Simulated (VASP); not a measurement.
Consider the following.

```
AuCu3
1.0
    3.67188     0.00000     0.00000
    0.00000     3.67188     0.00000
    0.00000     0.00000     3.67188
Cu Au
3 1
Cartesian
  0.00000   1.83594   1.83594
  1.83594   0.00000   1.83594
  1.83594   1.83594   0.00000
  0.00000   0.00000   0.00000
```

Computed with SCAN meta-GGA, VASP's PBE PAW potentials (set 64) (plane waves; VASP). Numerical set-up: 520 eV cut-off, 8×8×8 Γ-centred mesh, first-order Methfessel-Paxton smearing of 0.10 eV, potentials Cu Au.

Question: Give the stress tensor in GPa (positive for a compressed cell).

Answer: 
```
5.82  0.00  0.00
0.00  5.82  0.00
0.00  0.00  5.82
```
The pressure is its mean diagonal, 5.82 GPa.

The compound is Cu3Au in the L1_2 structure. This cell is one point of a volume scan, at 0.97 of the reference volume.
